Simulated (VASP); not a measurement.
The system is ScInTeSe.

```xyz
4
Lattice="4.0500 0.0000 0.0000 -2.0250 3.5074 0.0000 0.0000 0.0000 7.1500" Properties=species:S:1:pos:R:3 pbc="T T T"
Sc    0.0000    0.0000    0.0000
In    0.0000    0.0000    3.5750
Te    0.0000    2.3383    1.6803
Se    2.0250    1.1691    5.7200
```

The cell was built by a generator and needn't be a form met in nature.

```yaml
Program: VASP 6.6.1
Task: relaxation of cell and atoms
Functional: PBE
Potentials_or_basis: VASP PAW PBE potentials, release 64 (Sc_sv, In_d, Te, Se)
Cutoff: 520 eV
k_mesh: 4 × 4 × 2
Occupations: gaussian, width 0.15 eV
Spin: no spin polarisation
```

At the start: pressure 6.5 GPa; volume 25.39 Å³/atom.

Problem. How do energy, volume and symmetry change on relaxing?

Solution. Over 8 steps the energy falls by 117.7 meV/atom and the volume is 28.97 Å³/atom (+14.1 %); space group P3m1 (No. 156, to 0.05 Å).

The path:
| step | energy change (eV) | largest force (eV/Å) | pressure (GPa) | volume (Å³) |
| --- | --- | --- | --- | --- |
| 1 | 0.0000 | 1.1141 | 6.46 | 101.57 |
| 2 | -0.3275 | 0.7503 | -1.47 | 117.35 |
| 3 | -0.3313 | 0.7298 | -0.75 | 115.59 |
| 4 | -0.4035 | 0.5032 | -0.46 | 115.16 |
| 5 | -0.4434 | 0.3329 | 0.03 | 114.62 |
| 6 | -0.4460 | 0.4428 | 0.20 | 114.46 |
| 7 | -0.4629 | 0.2292 | 0.14 | 115.11 |
| 8 | -0.4709 | 0.0381 | 0.06 | 115.89 |

Final structure:
```
Sc In Te Se
1.0
     4.10878    0.00000    0.00000
    -2.05439    3.55831    0.00000
     0.00000    0.00000    7.92643
Sc In Te Se
1 1 1 1
Direct
  0.00000 0.00000 0.99120
  0.00000 0.00000 0.51196
  0.33333 0.66667 0.21417
  0.66667 0.33333 0.81767
```

Caveat: the k mesh is coarse (spacing up to 0.45 Å⁻¹), so the values aren't converged; the relaxation stopped at a loose force limit of 0.08 eV/Å, so its end isn't a converged minimum.

Timing: the PBE cell relaxation behind this (4 atoms in its input) took 99 s (wall time) on one MPI rank of AMD EPYC 7R13 (Zen 3). Launch command: `mpirun -np 1 vasp_std > vasp.out`. The host was shared with other jobs, which can slow a run.
